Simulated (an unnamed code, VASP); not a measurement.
# SiTe2: VASP beside the unnamed code, part 2 of 2

Wanted: the spread between two codes on one cell, functional and k mesh. The cell is taken from a series of runs on this material, whose earlier steps may have relaxed, scaled, displaced or heated it; both programs get it as it stands.

VASP 6.6.1 and the unnamed code.

So far: The starting structure; the unnamed code: zone-centre phonons, PBE.

## (3) VASP: zone-centre phonons, PBE

Level of this step: PBE; plane waves and PAW (Si, Te) (VASP).

The same cell, functional, mesh and smearing now go to VASP, with its own data sets.

Lines of VASP's logs that name or quote its potential files are left out.

INCAR reads:

```
SYSTEM = SiTe2
PREC = Accurate
ENCUT = 500
EDIFF = 1E-08
NELM = 120
ISMEAR = 1
SIGMA = 0.2
LREAL = .FALSE.
ALGO = Normal
GGA = PE
NBANDS = 14
LORBIT = 11
LWAVE = .FALSE.
LCHARG = .FALSE.
ISIF = 2
IBRION = 8
LASPH = .TRUE.
GGA_COMPAT = .FALSE.
NELMDL = -8
KPAR = 2
```

POSCAR reads:

```
SiTe2
1.0
    3.6853824772      0.0000000000      0.0000000000
   -1.8426912386      3.1916348479      0.0000000000
    0.0000000000      0.0000000000     31.0000000000
Si Te
1 2
Direct
    0.3333333333      0.6666666667      0.3225806452
    0.6666666666      0.3333333334      0.3828757702
    0.6666666666      0.3333333334      0.2622855202
```

KPOINTS reads:

```
Automatic mesh
0
Gamma
15 15 1
0 0 0
```

Potentials, in the order of the species: Si and Te (PBE family, release 64).

Command:

```console
$ mpirun -np 2 vasp_std
```

Numbers of over 12 decimals in the logs are rounded to 6 here.

The log of the run:

```text
[banner, memory and clock lines left out]
running    2 mpi-ranks, on    1 nodes
 distrk:  each k-point on    1 cores,    2 groups
 distr:  one band on    1 cores,    1 groups

 POSCAR found type information on POSCAR SiTe
 POSCAR found :  2 types and       3 ions
 LDA part: xc-table for (Slater+PW92), standard interpolation
 POSCAR, INCAR and KPOINTS ok, starting setup
 FFT: planning ... GRIDC
 FFT: planning ... GRID_SOFT
 FFT: planning ... GRID
 WAVECAR not read
 entering main loop
       N       E                     dE             d eps       ncg     rms          rms(c)
DAV:   1     0.101034274404E+03    0.10103E+03   -0.42481E+03   756   0.731E+02
DAV:   2    -0.102476856854E+01   -0.10206E+03   -0.95262E+02  1310   0.120E+02
DAV:   3    -0.105778097733E+02   -0.95530E+01   -0.94247E+01   990   0.464E+01
DAV:   4    -0.108342209565E+02   -0.25641E+00   -0.25607E+00   992   0.959E+00
DAV:   5    -0.108446246039E+02   -0.10404E-01   -0.10403E-01  1236   0.204E+00
DAV:   6    -0.108447167169E+02   -0.92113E-04   -0.92113E-04  1090   0.174E-01
DAV:   7    -0.108447206500E+02   -0.39331E-05   -0.39330E-05  1230   0.312E-02
DAV:   8    -0.108447207326E+02   -0.82633E-07   -0.82741E-07  1102   0.341E-03    0.781E+00
DAV:   9    -0.107868245622E+02    0.57896E-01   -0.63985E-02   942   0.182E+00    0.435E+00
DAV:  10    -0.107758239697E+02    0.11001E-01   -0.44842E-02  1002   0.123E+00    0.505E-01
DAV:  11    -0.107758607077E+02   -0.36738E-04   -0.40658E-03   998   0.388E-01    0.298E-01
DAV:  12    -0.107757567588E+02    0.10395E-03   -0.37525E-04  1168   0.119E-01    0.147E-01
DAV:  13    -0.107756492757E+02    0.10748E-03   -0.22847E-04  1020   0.827E-02    0.403E-02
DAV:  14    -0.107756674904E+02   -0.18215E-04   -0.23139E-05   942   0.272E-02    0.186E-02
[...]
DAV:  21    -0.107759010934E+02   -0.46968E-05   -0.11545E-07   944   0.871E-04    0.227E-04
DAV:  22    -0.107759020138E+02   -0.92044E-06   -0.41040E-09   856   0.208E-04    0.911E-05
DAV:  23    -0.107759031193E+02   -0.11055E-05   -0.17545E-08   912   0.333E-04    0.581E-05
DAV:  24    -0.107759034107E+02   -0.29137E-06   -0.61595E-10   746   0.103E-04    0.295E-05
DAV:  25    -0.107759036763E+02   -0.26557E-06   -0.14652E-09   672   0.121E-04    0.484E-05
DAV:  26    -0.107759037070E+02   -0.30736E-07    0.50650E-10   710   0.404E-05    0.134E-05
DAV:  27    -0.107759037237E+02   -0.16686E-07    0.59250E-10   644   0.251E-05    0.103E-05
DAV:  28    -0.107759037274E+02   -0.37329E-08    0.66228E-10   660   0.137E-05
   1 F= -.10775904E+02 E0= -.10775658E+02  d E =-.737445E-03
 Linear response reoptimize wavefunctions to high precision
DAV:   1    -0.107759037280E+02   -0.56241E-09    0.66666E-10   720   0.613E-06
DAV:   2    -0.107759037280E+02    0.15461E-10    0.67317E-10   648   0.302E-06
 Linear response DOF=           4
 Linear response progress:
  Degree of freedom:   1/  4
       N       E                     dE             d eps       ncg     rms          rms(c)
RMM:   1    -0.166031923733E-01   -0.16603E-01    0.61130E-03  7399   0.735E-01
RMM:   2    -0.149491781508E-01    0.16540E-02   -0.10842E-03  5018   0.181E-01    0.643E-02
RMM:   3    -0.149353370553E-01    0.13841E-04   -0.47322E-05  4997   0.426E-02    0.368E-02
RMM:   4    -0.149335896998E-01    0.17474E-05   -0.14518E-05  5092   0.242E-02    0.453E-03
RMM:   5    -0.149255153690E-01    0.80743E-05   -0.84399E-07  5361   0.629E-03    0.176E-03
RMM:   6    -0.149204913773E-01    0.50240E-05   -0.81361E-08  5471   0.158E-03    0.545E-04
RMM:   7    -0.149206718232E-01   -0.18045E-06   -0.14157E-08  5449   0.592E-04    0.131E-04
RMM:   8    -0.149212238144E-01   -0.55199E-06   -0.15294E-08  5627   0.185E-04    0.325E-05
RMM:   9    -0.149211187966E-01    0.10502E-06    0.10102E-09  5587   0.705E-05    0.135E-05
RMM:  10    -0.149210704877E-01    0.48309E-07   -0.17922E-09  5819   0.220E-05    0.306E-06
RMM:  11    -0.149210756827E-01   -0.51950E-08   -0.35704E-09  5544   0.114E-05    0.785E-07
 first order change of Fermi-energy  -0.61916E-04
 force on displaced ion       1 direction 1 :  -2.111   0.000   0.000
 Linear response progress:
  Degree of freedom:   2/  4
       N       E                     dE             d eps       ncg     rms          rms(c)
RMM:   1    -0.335016914860E-01   -0.33502E-01    0.44611E-02  1885   0.915E-01
RMM:   2    -0.310731996423E-01    0.24285E-02   -0.21614E-03  1240   0.271E-01    0.151E-01
RMM:   3    -0.310847041055E-01   -0.11504E-04   -0.13463E-04  1232   0.701E-02    0.741E-02
RMM:   4    -0.311117084837E-01   -0.27004E-04   -0.26446E-05  1317   0.292E-02    0.181E-02
RMM:   5    -0.311149703232E-01   -0.32618E-05   -0.10334E-05  1283   0.111E-02    0.984E-03
RMM:   6    -0.311229692168E-01   -0.79989E-05   -0.13214E-06  1320   0.634E-03    0.438E-03
RMM:   7    -0.311209883051E-01    0.19809E-05   -0.25990E-07  1347   0.188E-03    0.535E-04
RMM:   8    -0.311227270008E-01   -0.17387E-05   -0.46138E-08  1360   0.933E-04    0.210E-04
RMM:   9    -0.311228240000E-01   -0.96999E-07   -0.20987E-08  1376   0.334E-04    0.150E-04
RMM:  10    -0.311223593114E-01    0.46469E-06   -0.16478E-08  1331   0.571E-04    0.783E-05
RMM:  11    -0.311224018083E-01   -0.42497E-07    0.31137E-08  1395   0.188E-04    0.453E-05
RMM:  12    -0.311224246518E-01   -0.22844E-07    0.75488E-08  1395   0.248E-04    0.296E-05
RMM:  13    -0.311223495087E-01    0.75143E-07    0.10584E-07  1459   0.102E-04    0.242E-05
RMM:  14    -0.311223264783E-01    0.23030E-07    0.34838E-08  1459   0.155E-04    0.766E-06
RMM:  15    -0.311223546047E-01   -0.28126E-07    0.59864E-08  1456   0.365E-05    0.599E-06
RMM:  16    -0.311223620467E-01   -0.74420E-08   -0.68962E-09  1471   0.428E-05    0.189E-06
 first order change of Fermi-energy  -0.10541E-04
 force on displaced ion       1 direction 3 :  -0.000  -0.000  -1.561
 Linear response progress:
  Degree of freedom:   3/  4
       N       E                     dE             d eps       ncg     rms          rms(c)
RMM:   1    -0.389882476671E-01   -0.38988E-01    0.31558E-02  7444   0.984E-01
RMM:   2    -0.387501391958E-01    0.23811E-03   -0.17268E-03  5090   0.260E-01    0.489E-02
RMM:   3    -0.387884603291E-01   -0.38321E-04   -0.10370E-04  5089   0.606E-02    0.362E-02
RMM:   4    -0.388036835322E-01   -0.15223E-04   -0.11032E-05  5364   0.206E-02    0.195E-02
RMM:   5    -0.388238170767E-01   -0.20134E-04   -0.34936E-06  5209   0.118E-02    0.244E-03
RMM:   6    -0.388193420890E-01    0.44750E-05   -0.27479E-07  5591   0.310E-03    0.799E-04
RMM:   7    -0.388167757568E-01    0.25663E-05   -0.87640E-08  5513   0.852E-04    0.256E-04
RMM:   8    -0.388167549804E-01    0.20776E-07   -0.93739E-09  5777   0.269E-04    0.188E-04
RMM:   9    -0.388170172369E-01   -0.26226E-06   -0.38679E-08  5524   0.136E-04    0.546E-05
RMM:  10    -0.388172481034E-01   -0.23087E-06   -0.14382E-08  5766   0.568E-05    0.145E-05
RMM:  11    -0.388172668801E-01   -0.18777E-07    0.57398E-09  5625   0.280E-05    0.307E-06
RMM:  12    -0.388172817389E-01   -0.14859E-07   -0.10249E-09  6079   0.113E-05    0.155E-06
RMM:  13    -0.388172868822E-01   -0.51433E-08   -0.13897E-08  4823   0.701E-06    0.540E-07
 first order change of Fermi-energy   0.42009E-04
 force on displaced ion       2 direction 1 :  -0.672   0.007  -0.001
 Linear response progress:
  Degree of freedom:   4/  4
       N       E                     dE             d eps       ncg     rms          rms(c)
RMM:   1    -0.815020128791E-01   -0.81502E-01    0.55389E-02  1727   0.106E+00
RMM:   2    -0.807276647044E-01    0.77435E-03   -0.26004E-03  1237   0.305E-01    0.858E-02
RMM:   3    -0.807232093458E-01    0.44554E-05   -0.18234E-04  1262   0.796E-02    0.647E-02
RMM:   4    -0.807220684965E-01    0.11408E-05   -0.46040E-05  1304   0.336E-02    0.295E-02
RMM:   5    -0.807206897859E-01    0.13787E-05   -0.17242E-05  1328   0.187E-02    0.123E-02
RMM:   6    -0.807153523024E-01    0.53375E-05   -0.30197E-06  1297   0.711E-03    0.862E-03
RMM:   7    -0.807179161033E-01   -0.25638E-05   -0.34279E-07  1329   0.344E-03    0.136E-03
RMM:   8    -0.807177403577E-01    0.17575E-06   -0.38209E-08  1340   0.905E-04    0.622E-04
RMM:   9    -0.807190761228E-01   -0.13358E-05   -0.81914E-08  1390   0.848E-04    0.311E-04
RMM:  10    -0.807194186406E-01   -0.34252E-06   -0.89953E-09  1382   0.189E-04    0.184E-04
RMM:  11    -0.807212359161E-01   -0.18173E-05   -0.79596E-08  1356   0.611E-04    0.161E-04
RMM:  12    -0.807212030048E-01    0.32911E-07    0.92179E-09  1413   0.113E-04    0.105E-04
RMM:  13    -0.807214023818E-01   -0.19938E-06    0.39624E-10  1427   0.167E-04    0.525E-05
RMM:  14    -0.807215952967E-01   -0.19291E-06    0.11228E-08  1474   0.167E-04    0.239E-05
RMM:  15    -0.807215910722E-01    0.42245E-08    0.13061E-08  1471   0.113E-04    0.187E-05
 first order change of Fermi-energy   0.89552E-02
 force on displaced ion       2 direction 3 :  -0.000   0.000  -3.083
 Linear response finished
```

Hardware: 2 MPI ranks of Intel Xeon 6975P-C (Granite Rapids), shared host.

From OUTCAR (step 3):

```text
ion  position               nearest neighbor table
   1  0.333  0.667  0.323-   3 2.83   2 2.83   3 2.83   2 2.83   3 2.83   2 2.83
   2  0.667  0.333  0.383-   1 2.83   1 2.83   1 2.83
   3  0.667  0.333  0.262-   1 2.83   1 2.83   1 2.83

  LATTYP: Found a hexagonal cell.
 ALAT       =     3.6853824772
 C/A-ratio  =     8.4116099731

 Subroutine GETGRP returns: Found 12 space group operations
 (whereof  6 operations were pure point group operations)

The static configuration has the point symmetry C_3v.
 The point group associated with its full space group is D_3h.

 Found     27 irreducible k-points:

   k-points           NKPTS =     27   k-points in BZ     NKDIM =     27   number of bands    NBANDS=     14

   dimension x,y,z NGX =    28 NGY =   28 NGZ =  240
   dimension x,y,z NGXF=    56 NGYF=   56 NGZF=  480

   ENCUT  =  500.0 eV  36.75 Ry    6.06 a.u.   6.72  6.72 56.52*2*pi/ulx,y,z

   NELECT =      16.0000    total number of electrons

 k-points in reciprocal lattice and weights: Automatic mesh
   0.00000000  0.00000000  0.00000000       0.004
   0.06666667 -0.00000000  0.00000000       0.027
   0.13333333 -0.00000000  0.00000000       0.027
   0.20000000 -0.00000000  0.00000000       0.027
   0.26666667 -0.00000000  0.00000000       0.027
   0.33333333  0.00000000  0.00000000       0.027
   0.40000000 -0.00000000  0.00000000       0.027
   0.46666667 -0.00000000  0.00000000       0.027
   0.06666667  0.06666667  0.00000000       0.027
[...]
0.33333333  0.26666667  0.00000000       0.053
   0.33333333  0.33333333  0.00000000       0.009

 average (electrostatic) potential at core
       1 -92.4305       2 -96.8691       3 -96.8691

  Total       -1.4604034     -1.4604034      0.0151436      0.0000000      0.0000000      0.0000000
  in kB       -6.4169100     -6.4169100      0.0665397      0.0000000      0.0000000      0.0000000
  external PRESSURE =      -4.2557601 kB  Pullay stress =       0.0000000 kB

  energy-cutoff  :      500.00
  volume of cell :      364.63
      direct lattice vectors                 reciprocal lattice vectors
     3.685382477  0.000000000  0.000000000     0.271342257  0.156659525  0.000000000
    -1.842691239  3.191634848  0.000000000     0.000000000  0.313319050  0.000000000
     0.000000000  0.000000000 31.000000000     0.000000000  0.000000000  0.032258065

 POSITION                                       TOTAL-FORCE (eV/Angst)
 -----------------------------------------------------------------------------------
     -0.00000      2.12776     10.00000         0.000000     -0.000000      0.000000
      1.84269      1.06388     11.86915        -0.000000      0.000000      0.005224
      1.84269      1.06388      8.13085         0.000000      0.000000     -0.005224
 -----------------------------------------------------------------------------------
    total drift:                                0.000000     -0.000000     -0.000001

 Eigenvectors and eigenvalues of the dynamical matrix
 ----------------------------------------------------

   1 f  =    4.515164 THz    28.369613 2PiTHz  150.609666 cm-1    18.673210 meV
             X         Y         Z           dx          dy          dz
     -0.000000  2.127757 10.000000    -0.949207    0.000004   -0.000000
      1.842691  1.063878 11.869149     0.222492   -0.000001    0.000000
      1.842691  1.063878  8.130851     0.222492   -0.000001   -0.000000

   2 f  =    4.515164 THz    28.369613 2PiTHz  150.609666 cm-1    18.673210 meV
             X         Y         Z           dx          dy          dz
     -0.000000  2.127757 10.000000     0.000004    0.949207   -0.000000
      1.842691  1.063878 11.869149    -0.000001   -0.222492    0.000000
      1.842691  1.063878  8.130851    -0.000001   -0.222492   -0.000000

   3 f  =    3.883560 THz    24.401130 2PiTHz  129.541632 cm-1    16.061108 meV
             X         Y         Z           dx          dy          dz
     -0.000000  2.127757 10.000000     0.000000   -0.000000   -0.949140
      1.842691  1.063878 11.869149    -0.000000    0.000000    0.222636
      1.842691  1.063878  8.130851    -0.000000   -0.000000    0.222636

   4 f  =    3.211682 THz    20.179593 2PiTHz  107.130178 cm-1    13.282443 meV
             X         Y         Z           dx          dy          dz
     -0.000000  2.127757 10.000000     0.000000   -0.000000   -0.000000
      1.842691  1.063878 11.869149    -0.000000    0.000000    0.707107
      1.842691  1.063878  8.130851    -0.000000   -0.000000   -0.707107

   5 f  =    0.744406 THz     4.677242 2PiTHz   24.830716 cm-1     3.078615 meV
             X         Y         Z           dx          dy          dz
     -0.000000  2.127757 10.000000     0.000000   -0.000000    0.000000
      1.842691  1.063878 11.869149     0.707107   -0.000019    0.000000
      1.842691  1.063878  8.130851    -0.707107    0.000019    0.000000

   6 f  =    0.744406 THz     4.677242 2PiTHz   24.830716 cm-1     3.078615 meV
             X         Y         Z           dx          dy          dz
     -0.000000  2.127757 10.000000     0.000000   -0.000000   -0.000000
      1.842691  1.063878 11.869149    -0.000019   -0.707107   -0.000000
      1.842691  1.063878  8.130851     0.000019    0.707107   -0.000000

   7 f/i=    0.000046 THz     0.000287 2PiTHz    0.001524 cm-1     0.000189 meV
             X         Y         Z           dx          dy          dz
     -0.000000  2.127757 10.000000     0.000000    0.000000   -0.314855
      1.842691  1.063878 11.869149     0.000000    0.000000   -0.671143
      1.842691  1.063878  8.130851     0.000000    0.000000   -0.671143

   8 f/i=    0.001020 THz     0.006407 2PiTHz    0.034016 cm-1     0.004217 meV
             X         Y         Z           dx          dy          dz
     -0.000000  2.127757 10.000000    -0.042363   -0.311787   -0.000000
      1.842691  1.063878 11.869149    -0.090366   -0.665080   -0.000000
      1.842691  1.063878  8.130851    -0.090366   -0.665080   -0.000000

   9 f/i=    0.001020 THz     0.006407 2PiTHz    0.034016 cm-1     0.004217 meV
             X         Y         Z           dx          dy          dz
     -0.000000  2.127757 10.000000    -0.311787    0.042363   -0.000000
      1.842691  1.063878 11.869149    -0.665080    0.090366   -0.000000
      1.842691  1.063878  8.130851    -0.665080    0.090366   -0.000000

 ELASTIC MODULI CONTR FROM IONIC RELAXATION (kBar)
 Direction    XX          YY          ZZ          XY          YZ          ZX
 --------------------------------------------------------------------------------
 XX         -44.4082    -31.3655    -79.2245      0.0000     -0.0000     -0.0000
 YY         -31.3655    -44.4082    -79.2245     -0.0000     -0.0000     -0.0000
 ZZ         -79.2245    -79.2245   -165.6649     -0.0000     -0.0000     -0.0000
 XY           0.0000     -0.0000     -0.0000     -6.5213     -0.0000     -0.0000
 YZ           0.0000     -0.0000     -0.0000     -0.0000    -59.9536     -0.0000
 ZX          -0.0000     -0.0000     -0.0000     -0.0000     -0.0000    -74.0132
 --------------------------------------------------------------------------------
```

## (4) Side by side

Known differences besides the potentials themselves: the unnamed code cuts the interaction across the vacuum, VASP repeats the sheet without a dipole correction; the data sets hold 36 valence electrons in the unnamed code (on its PAW soft_1 files) and 16 in VASP; the cutoff is 420 eV in the unnamed code and 500 eV in VASP. Total energies have different zeros and are not compared.

Compared:

```csv
quantity,unnamed code,VASP,difference
optical mode 1 to 2 (cm⁻¹),22.9,24.8,-2.0
optical mode 3 (cm⁻¹),107.3,107.1,+0.17 %
optical mode 4 (cm⁻¹),126.9,129.5,-2.03 %
optical mode 5 to 6 (cm⁻¹),149.7,150.6,-0.62 %
```

Modes are paired by rising frequency, not by their patterns, so a pair may set unlike modes beside each other; they are those without the splitting of longitudinal modes. Where the cell holds vacuum, a pressure given here is an average over it and none of the material.

## (5) Summary of results

```json
{"r.m.s. difference of the optical zone-centre modes, each program's sorted by frequency (zone-centre phonons, PBE)": "1.7 cm⁻¹", "difference in optical mode 4 (zone-centre phonons, PBE)": "-2.0 %"}
```

**Reading.** The r.m.s. difference of the optical zone-centre modes, each program's sorted by frequency is 1.7 cm⁻¹ (zone-centre phonons, PBE). The data sets hold unlike numbers of valence electrons (36 in the unnamed code and 16 in VASP), so part of the differences may come from the potentials. Among the rows given in per cent, the largest difference of the zone-centre phonons, PBE pair is in optical mode 4, -2.0 %. Such differences can come from data sets, numerical settings and the points named under the comparisons, not from the functional's error against experiment.

[Lines on the potential files, build, host, timing and source positions are cut from VASP's logs without a mark.]

[Logs are printed without paths, hosts, clocks, repeated set-up lines and the standing remarks that a program may print on its own settings, such as how far it seeks lower states.]

[Hosts, paths, dates, database ids (printed as entryN), source tags and the programs' standing remarks are cut or masked in the printed files.]

[VASP runs that did not converge can be left out without a line of their own.]
